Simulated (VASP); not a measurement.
Method: r2SCAN meta-GGA, VASP's PBE PAW potentials (set 64) (plane waves; VASP 6.6.1).

VASP ran on this input.

**INCAR**
```
# general
SYSTEM   =  LiH
PREC     =  Accurate
ENCUT    =  520
LREAL    =  .FALSE.
LASPH    =  .TRUE.

# electronic loop
EDIFF    =  1E-7
NELM     =  100
ALGO     =  Normal
LMIXTAU  =  .TRUE.

# smearing
ISMEAR   =  0
SIGMA    =  0.05

# functional
METAGGA  =  R2SCAN

# ions
ISIF     =  2

# output
LWAVE    =  .FALSE.
LCHARG   =  .FALSE.
```

POSCAR:
```
LiH
1
    0.0000000000     1.9970481038     1.9970481038
    1.9970481038     0.0000000000     1.9970481038
    1.9970481038     1.9970481038     0.0000000000
Li H
1 1
Direct
  0.0000000000   0.0000000000   0.0000000000
  0.5000000000   0.5000000000   0.5000000000
```

**KPOINTS**
```
Automatic mesh
0
Gamma
11 11 11
0 0 0
```

POTCAR, in this order: Li_sv H (PBE.64 set). Program: vasp_std.

Output of the run:

**OSZICAR**
```
       N       E                     dE             d eps       ncg     rms          rms(c)
DAV:   1    -0.221744611489E+01   -0.22174E+01   -0.15476E+03   684   0.627E+02
DAV:   2    -0.731446864539E+01   -0.50970E+01   -0.50584E+01   984   0.730E+01
DAV:   3    -0.741110887662E+01   -0.96640E-01   -0.96640E-01   840   0.896E+00
DAV:   4    -0.741199139175E+01   -0.88252E-03   -0.88252E-03   954   0.694E-01
DAV:   5    -0.741199273096E+01   -0.13392E-05   -0.13392E-05   828   0.269E-02    0.274E+00
DAV:   6    -0.687110268119E+01    0.54089E+00   -0.18581E-01  1038   0.371E+00    0.183E+00
DAV:   7    -0.714690073538E+01   -0.27580E+00   -0.89893E-01   906   0.491E+00    0.105E+00
DAV:   8    -0.666272100486E+01    0.48418E+00   -0.22476E-01   690   0.451E+00    0.248E-01
DAV:   9    -0.679388200934E+01   -0.13116E+00   -0.82738E-02   684   0.361E+00    0.984E-02
DAV:  10    -0.681726667105E+01   -0.23385E-01   -0.28525E-02   684   0.147E+00    0.114E-01
DAV:  11    -0.681757442246E+01   -0.30775E-03   -0.10055E-03   900   0.325E-01    0.440E-02
DAV:  12    -0.681733646752E+01    0.23795E-03   -0.12328E-04   672   0.170E-01    0.256E-02
DAV:  13    -0.681753812776E+01   -0.20166E-03   -0.19212E-04   672   0.153E-01    0.232E-03
DAV:  14    -0.681755416663E+01   -0.16039E-04   -0.14261E-05   732   0.481E-02    0.215E-03
DAV:  15    -0.681755445863E+01   -0.29200E-06   -0.13570E-06   834   0.114E-02    0.802E-04
DAV:  16    -0.681755380612E+01    0.65251E-06   -0.36027E-07   726   0.718E-03    0.441E-04
DAV:  17    -0.681755558539E+01   -0.17793E-05   -0.29660E-07   702   0.594E-03    0.350E-04
DAV:  18    -0.681755513894E+01    0.44645E-06   -0.14509E-08   444   0.118E-03    0.984E-05
DAV:  19    -0.681755530635E+01   -0.16741E-06   -0.90968E-10   354   0.358E-04    0.629E-05
DAV:  20    -0.681755529038E+01    0.15971E-07   -0.11357E-09   342   0.515E-04
   1 F= -.68175553E+01 E0= -.68175553E+01  d E =-.296442E-23
```

OUTCAR:
```
------------------------ aborting loop because EDIFF is reached ----------------------------------------
  FORCE on cell =-STRESS in cart. coord.  units (eV):
  Direction    XX          YY          ZZ          XY          YZ          ZX
  --------------------------------------------------------------------------------------
  Total       -0.0189520     -0.0189520     -0.0189520      0.0000000     -0.0000000     -0.0000000
  in kB       -1.9062111     -1.9062111     -1.9062111      0.0000000     -0.0000000     -0.0000000
  external PRESSURE =      -1.9062111 kB  Pullay stress =       0.0000000 kB
  volume of cell :       15.93
      direct lattice vectors                 reciprocal lattice vectors
     0.000000000  1.997048104  1.997048104    -0.250369532  0.250369532  0.250369532
     1.997048104  0.000000000  1.997048104     0.250369532 -0.250369532  0.250369532
     1.997048104  1.997048104  0.000000000     0.250369532  0.250369532 -0.250369532
  FREE ENERGIE OF THE ION-ELECTRON SYSTEM (eV)
  ---------------------------------------------------
  free  energy   TOTEN  =        -6.8175552904 eV

  energy  without entropy=       -6.8175552904  energy(sigma->0) =       -6.81755529
```
(Selected blocks of OUTCAR.)

**OUTCAR**
```
 val. band max:       -0.1836166642   @ k =  -0.4545   0.4545   0.0000

 cond. band min:       3.5987108942   @ k =  -0.4545   0.4545   0.0000


 Fermi energy:         0.1551254352

 k-point     1 :       0.0000    0.0000    0.0000
  band No.  band energies     occupation
      1     -45.8593      2.00000
      2      -5.6242      2.00000
      3      17.6487      0.00000
      4      19.3792      0.00000
      5      19.3792      0.00000
      6      19.3798      0.00000

 k-point     2 :       0.0909    0.0000    0.0000
  band No.  band energies     occupation
      1     -45.8557      2.00000
      2      -5.4747      2.00000
      3      16.1301      0.00000
      4      18.4959      0.00000
      5      18.9876      0.00000
      6      18.9881      0.00000

 k-point     3 :       0.1818    0.0000    0.0000
  band No.  band energies     occupation
      1     -45.8459      2.00000
      2      -5.0362      2.00000
      3      12.9390      0.00000
      4      17.2668      0.00000
      5      18.3426      0.00000
      6      18.3430      0.00000

 k-point     4 :       0.2727    0.0000    0.0000
  band No.  band energies     occupation
      1     -45.8328      2.00000
      2      -4.3494      2.00000
      3       9.8050      0.00000
      4      16.1732      0.00000
      5      17.9262      0.00000
      6      17.9266      0.00000

 k-point     5 :       0.3636    0.0000    0.0000
  band No.  band energies     occupation
      1     -45.8208      2.00000
      2      -3.5364      2.00000
      3       7.2780      0.00000
      4      15.3729      0.00000
      5      17.8605      0.00000
      6      17.8610      0.00000

 k-point     6 :       0.4545    0.0000    0.0000
  band No.  band energies     occupation
      1     -45.8137      2.00000
      2      -2.9036      2.00000
      3       5.7714      0.00000
      4      14.9543      0.00000
      5      18.0642      0.00000
      6      18.0648      0.00000
...
```

The compound is LiH in the rock salt structure. It was relaxed first, which changed the volume by -6 %.
